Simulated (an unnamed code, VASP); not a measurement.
# BN (hBN, 2 layers, AB stacking): VASP beside the unnamed code, part 2 of 2

Wanted: the spread between two codes on one cell, functional and k mesh. Of the first pair: The structure shown is the start of the unnamed-code relaxation below; VASP solves that cell, so the two are compared at the walk's first step.

VASP 6.6.1 and the unnamed code.

So far: Set-up; the unnamed code: relaxation, PBE with D3(BJ).

## 3. VASP: single point, PBE with D3(BJ), start cell, pair 1

Level of this step: PBE with D3(BJ); plane waves and PAW (N, B) (VASP).

The same cell, functional, mesh and smearing now go to VASP, with its own data sets.

Lines of VASP's logs that name or quote its potential files are left out.

The input, INCAR:

```
SYSTEM = BN
PREC = Accurate
ENCUT = 520
EDIFF = 1E-06
NELM = 120
ISMEAR = -1
SIGMA = 0.05
LREAL = .FALSE.
ALGO = Normal
GGA = PE
IVDW = 12
NBANDS = 14
LORBIT = 11
LWAVE = .FALSE.
LCHARG = .FALSE.
ISIF = 2
LDIPOL = .TRUE.
IDIPOL = 3
DIPOL = 0.5 0.5 0.5
LVHAR = .TRUE.
LASPH = .TRUE.
GGA_COMPAT = .FALSE.
EFERMI = MIDGAP
NELMDL = -8
```

The input, POSCAR:

```
BN
1.0
    2.5120000000      0.0000000000      0.0000000000
   -1.2560000000      2.1754560000      0.0000000000
    0.0000000000      0.0000000000     19.3000000000
N B
2 2
Direct
    0.6666666667      0.3333333333      0.4145077720
    0.0000000000      0.0000000000      0.5854922280
    0.3333333333      0.6666666667      0.4145077720
    0.6666666667      0.3333333333      0.5854922280
```

The input, KPOINTS:

```
Automatic mesh
0
Gamma
12 12 1
0 0 0
```

PAW data sets: N and B (PBE family, release 64).

The run is started by

```sh
mpirun -np 1 vasp_std
```

Numbers of over 12 decimals in the logs are rounded to 6 here.

The program printed:

```text
[banner, memory and clock lines left out]
running    1 mpi-ranks, on    1 nodes
 distrk:  each k-point on    1 cores,    1 groups
 distr:  one band on    1 cores,    1 groups

 POSCAR found type information on POSCAR N B
 POSCAR found :  2 types and       4 ions
 LDA part: xc-table for (Slater+PW92), standard interpolation
 POSCAR, INCAR and KPOINTS ok, starting setup
 FFT: planning ... GRIDC
 FFT: planning ... GRID_SOFT
 FFT: planning ... GRID
 WAVECAR not read
 entering main loop
       N       E                     dE             d eps       ncg     rms          rms(c)
DAV:   1     0.116672841920E+03    0.11667E+03   -0.64603E+03   532   0.899E+02
DAV:   2    -0.264550817323E+02   -0.14313E+03   -0.12928E+03   856   0.217E+02
DAV:   3    -0.385770782195E+02   -0.12122E+02   -0.12028E+02   712   0.746E+01
DAV:   4    -0.388215683558E+02   -0.24449E+00   -0.24415E+00   744   0.127E+01
DAV:   5    -0.388262815399E+02   -0.47132E-02   -0.47123E-02   688   0.162E+00
DAV:   6    -0.388264079466E+02   -0.12641E-03   -0.12638E-03   752   0.288E-01
DAV:   7    -0.388264117734E+02   -0.38267E-05   -0.38266E-05   710   0.451E-02
DAV:   8    -0.388264119068E+02   -0.13343E-06   -0.13339E-06   616   0.882E-03    0.112E+01
DAV:   9    -0.356068589639E+02    0.32196E+01   -0.70867E+00   724   0.200E+01    0.505E+00
DAV:  10    -0.353200784183E+02    0.28678E+00   -0.83134E-01   754   0.602E+00    0.317E+00
DAV:  11    -0.351945183755E+02    0.12556E+00   -0.39982E-01   702   0.420E+00    0.707E-01
DAV:  12    -0.351821084974E+02    0.12410E-01   -0.42792E-02   682   0.153E+00    0.205E-01
DAV:  13    -0.351779139627E+02    0.41945E-02   -0.33140E-03   730   0.424E-01    0.777E-02
DAV:  14    -0.351759377238E+02    0.19762E-02   -0.88181E-04   718   0.209E-01    0.546E-02
DAV:  15    -0.351761562135E+02   -0.21849E-03   -0.98367E-04   640   0.176E-01    0.284E-02
DAV:  16    -0.351765659822E+02   -0.40977E-03   -0.11799E-04   586   0.720E-02    0.149E-02
DAV:  17    -0.351769533918E+02   -0.38741E-03   -0.41444E-05   616   0.404E-02    0.611E-03
DAV:  18    -0.351770575169E+02   -0.10413E-03   -0.65456E-06   634   0.165E-02    0.462E-03
DAV:  19    -0.351772185632E+02   -0.16105E-03   -0.24882E-05   652   0.220E-02    0.334E-03
DAV:  20    -0.351772726792E+02   -0.54116E-04   -0.38260E-06   664   0.985E-03    0.145E-03
DAV:  21    -0.351772908409E+02   -0.18162E-04   -0.27799E-07   524   0.306E-03    0.776E-04
DAV:  22    -0.351773050522E+02   -0.14211E-04   -0.29707E-07   472   0.266E-03    0.618E-04
DAV:  23    -0.351773067880E+02   -0.17358E-05   -0.43815E-08   512   0.112E-03    0.224E-04
DAV:  24    -0.351773071617E+02   -0.37376E-06   -0.12459E-08   476   0.755E-04
   1 F= -.35602658E+02 E0= -.35602658E+02  d E =-.609440E-20
```

From OUTCAR (step 3):

```text
ion  position               nearest neighbor table
   1  0.667  0.333  0.415-   3 1.45   3 1.45   3 1.45
   2  0.000  0.000  0.585-   4 1.45   4 1.45   4 1.45
   3  0.333  0.667  0.415-   1 1.45   1 1.45   1 1.45
   4  0.667  0.333  0.585-   2 1.45   2 1.45   2 1.45

  LATTYP: Found a hexagonal cell.
 ALAT       =     2.5120000000
 C/A-ratio  =     7.6831210191

 Subroutine GETGRP returns: Found  6 space group operations
 (whereof  6 operations were pure point group operations)

The static configuration has the point symmetry C_3v.

 Found     19 irreducible k-points:

   k-points           NKPTS =     19   k-points in BZ     NKDIM =     19   number of bands    NBANDS=     14

   dimension x,y,z NGX =    20 NGY =   20 NGZ =  144
   dimension x,y,z NGXF=    40 NGYF=   40 NGZF=  288

   ENCUT  =  520.0 eV  38.22 Ry    6.18 a.u.   4.67  4.67 35.89*2*pi/ulx,y,z

   NELECT =      16.0000    total number of electrons

 k-points in reciprocal lattice and weights: Automatic mesh
   0.00000000  0.00000000  0.00000000       0.007
   0.08333333  0.00000000  0.00000000       0.042
   0.16666667  0.00000000  0.00000000       0.042
   0.25000000  0.00000000  0.00000000       0.042
   0.33333333  0.00000000  0.00000000       0.042
   0.41666667  0.00000000  0.00000000       0.042
   0.50000000  0.00000000  0.00000000       0.021
   0.08333333  0.08333333  0.00000000       0.042
   0.16666667  0.08333333  0.00000000       0.083
[...]
0.33333333  0.25000000  0.00000000       0.083
   0.33333333  0.33333333  0.00000000       0.014

 dipolmoment           0.000000      0.000000      0.003595 electrons x Angstroem

 average (electrostatic) potential at core
       1 -70.3254       2 -70.2020       3 -34.4157       4 -34.3031

 E-fermi :  -0.7782

 k-point     1 :       0.0000    0.0000    0.0000
  band No.  band energies     occupation
    ...
      4      -7.7059      2.00000
      5      -4.4614      2.00000
      6      -4.4614      2.00000
      7      -4.3442      2.00000
      8      -4.3442      2.00000
      9       1.7482      0.00000
     10       2.2707      0.00000
     11       3.0463      0.00000
     12       4.3313      0.00000
     13       4.4235      0.00000
    ...

 k-point     2 :       0.0833    0.0000    0.0000
  band No.  band energies     occupation
    ...
      4      -7.5341      2.00000
      5      -5.0178      2.00000
      6      -4.9007      2.00000
      7      -4.7175      2.00000
      8      -4.5999      2.00000
      9       1.9794      0.00000
     10       2.4843      0.00000
     11       3.2698      0.00000
     12       4.5449      0.00000
     13       4.6280      0.00000
    ...

 k-point     3 :       0.1667    0.0000    0.0000
  band No.  band energies     occupation
    ...
      4      -7.0335      2.00000
      5      -6.4180      2.00000
      6      -6.2989      2.00000
      7      -5.3412      2.00000
      8      -5.2227      2.00000
      9       2.6366      0.00000
     10       3.1062      0.00000
     11       3.9266      0.00000
     12       5.1388      0.00000
     13       5.1577      0.00000
    ...

 Edisp (eV)   -0.42535

  Total      -0.38801    -0.38801     0.00433     0.00000     0.00000    -0.00000
  in kB      -5.89424    -5.89424     0.06580     0.00000     0.00000    -0.00000
  external pressure =       -3.91 kB  Pullay stress =        0.00 kB

  energy-cutoff  :      520.00
  volume of cell :      105.47
      direct lattice vectors                 reciprocal lattice vectors
     2.512000000  0.000000000  0.000000000     0.398089172  0.229836871  0.000000000
    -1.256000000  2.175456000  0.000000000     0.000000000  0.459673742  0.000000000
     0.000000000  0.000000000 19.300000000     0.000000000  0.000000000  0.051813472

 POSITION                                       TOTAL-FORCE (eV/Angst)
 -----------------------------------------------------------------------------------
      1.25600      0.72515      8.00000         0.000000     -0.000000     -0.020714
      0.00000      0.00000     11.30000        -0.000000      0.000000      0.031589
     -0.00000      1.45030      8.00000         0.000000      0.000000      0.007599
      1.25600      0.72515     11.30000         0.000000      0.000000     -0.018474
 -----------------------------------------------------------------------------------
    total drift:                               -0.000001     -0.000009     -0.000151

  FREE ENERGIE OF THE ION-ELECTRON SYSTEM (eV)
  ---------------------------------------------------
  free  energy   TOTEN  =       -35.6026576766 eV

  energy  without entropy=      -35.6026576766  energy(sigma->0) =      -35.60265768

 vacuum level on the upper side and lower side of the slab         2.843         2.724

 total charge
# of ion       s       p       d       tot
------------------------------------------
    1        1.224   2.787   0.000   4.012
    2        1.224   2.789   0.000   4.013
    3        0.740   1.414   0.000   2.155
    4        0.740   1.414   0.000   2.154
--------------------------------------------------
tot          3.929   8.405   0.000  12.333

[... 3 further parts left out ...]
```

## 4. Side by side

Known differences besides the potentials themselves: the cutoff is 420 eV in the unnamed code and 520 eV in VASP. Total energies have different zeros and are not compared.

Where the cell holds vacuum, a pressure given here is an average over it and none of the material.

## 5. The unnamed code: relaxation, PBE with D3(BJ)

This run makes the geometry at which the two programs are then compared.

The structure compared here is the end of the unnamed-code relaxation.

This is the run of step 2 again, met here at its other cell.

## 6. VASP: single point, PBE with D3(BJ), cell relaxed in part, pair 2

The same cell, functional, mesh and smearing now go to VASP, with its own data sets.

INCAR, as its differences from that of step 3:

```diff
@@ -2,3 +2,3 @@
 PREC = Accurate
-ENCUT = 520
+ENCUT = 600
 EDIFF = 1E-06
```

The input, POSCAR:

```
BN
1.0
    2.5075660554      0.0000000000      0.0000000000
   -1.2537830277      2.1716159057      0.0000000000
    0.0000000000      0.0000000000     19.3000000000
N B
2 2
Direct
    0.6666666667      0.3333333333      0.4132976854
    0.0000000000      0.0000000000      0.5867248255
    0.3333333333      0.6666666667      0.4133613993
    0.6666666667      0.3333333333      0.5866160898
```

KPOINTS is that of step 3.

The run is started by

```sh
mpirun -np 1 vasp_std
```

The program printed:

```text
[... set-up lines as in an earlier step ...]
 entering main loop
       N       E                     dE             d eps       ncg     rms          rms(c)
DAV:   1     0.130161901144E+03    0.13016E+03   -0.70483E+03   532   0.101E+03
DAV:   2    -0.250864825848E+02   -0.15525E+03   -0.13836E+03   838   0.229E+02
DAV:   3    -0.385976504949E+02   -0.13511E+02   -0.13410E+02   694   0.817E+01
DAV:   4    -0.388774213217E+02   -0.27977E+00   -0.27926E+00   718   0.138E+01
[...]
DAV:  22    -0.351871402358E+02   -0.12717E-04   -0.23575E-07   452   0.266E-03    0.600E-04
DAV:  23    -0.351871418883E+02   -0.16526E-05   -0.41854E-08   494   0.108E-03    0.281E-04
DAV:  24    -0.351871422808E+02   -0.39245E-06   -0.12785E-08   452   0.836E-04
   1 F= -.35609963E+02 E0= -.35609963E+02  d E =-.480810E-20
```

Hardware: 1 MPI rank of AMD EPYC 7B13 (Zen 3), shared host.

From OUTCAR (step 6):

```text
 Edisp (eV)   -0.42282

  Total      -0.00189    -0.00189    -0.06712     0.00000    -0.00000     0.00000
  in kB      -0.02885    -0.02885    -1.02322     0.00000    -0.00000     0.00000
  external pressure =       -0.36 kB  Pullay stress =        0.00 kB

 POSITION                                       TOTAL-FORCE (eV/Angst)
 -----------------------------------------------------------------------------------
      1.25378      0.72387      7.97665         0.000000      0.000000      0.004856
      0.00000      0.00000     11.32379        -0.000000      0.000000     -0.008065
     -0.00000      1.44774      7.97788        -0.000000     -0.000000     -0.004224
      1.25378      0.72387     11.32169         0.000000     -0.000000      0.007433
 -----------------------------------------------------------------------------------
    total drift:                               -0.000001      0.000001     -0.000128

  FREE ENERGIE OF THE ION-ELECTRON SYSTEM (eV)
  ---------------------------------------------------
  free  energy   TOTEN  =       -35.6099631272 eV

  energy  without entropy=      -35.6099631272  energy(sigma->0) =      -35.60996313

[... 1 part as in an earlier step ...]

[... 2 further parts left out ...]
[key lines of the parts left out:]
E-fermi :  -0.7598
```

## 7. Comparison

What differs besides the data sets and the points named for the pairs above, as far as they apply: the cutoff is 420 eV in the unnamed code and 600 eV in VASP; the unnamed code's pressure holds a Pulay correction, VASP's none. Total energies have different zeros and are not compared.

Both answers:

```csv
quantity,unnamed code,VASP,difference
pressure (GPa),0.00,-0.04,+0.04
gap on the k mesh (eV),4.495,4.488,+0.007
```

A gap on the mesh is an upper bound, since the band edges may lie between its points. Where the cell holds vacuum, a pressure given here is an average over it and none of the material.

## 8. Summary of results

```yaml
r_m_s_force_difference_single_point_pbe_with_d3_bj_start_cell_pair_1: 0.3 meV/Å
difference_in_gap_on_the_k_mesh_single_point_pbe_with_d3_bj_cell_relaxed_in_part_pair_2: 0.0067 eV
```

**Reading.** The difference in gap on the k mesh is 0.0067 eV (single point, PBE with D3(BJ), cell relaxed in part, pair 2), within the 0.08 eV picked in this series as the mark of a large difference. How closely two codes agree says nothing of how well the functional describes the real material.

[Lines on the potential files, build, host, timing and source positions are cut from VASP's logs without a mark.]

[Logs are printed without paths, hosts, clocks, repeated set-up lines and the standing remarks that a program may print on its own settings, such as how far it seeks lower states.]

[Hosts, paths, dates, database ids (printed as entryN), source tags and the programs' standing remarks are cut or masked in the printed files.]

[VASP runs that did not converge can be left out without a line of their own.]
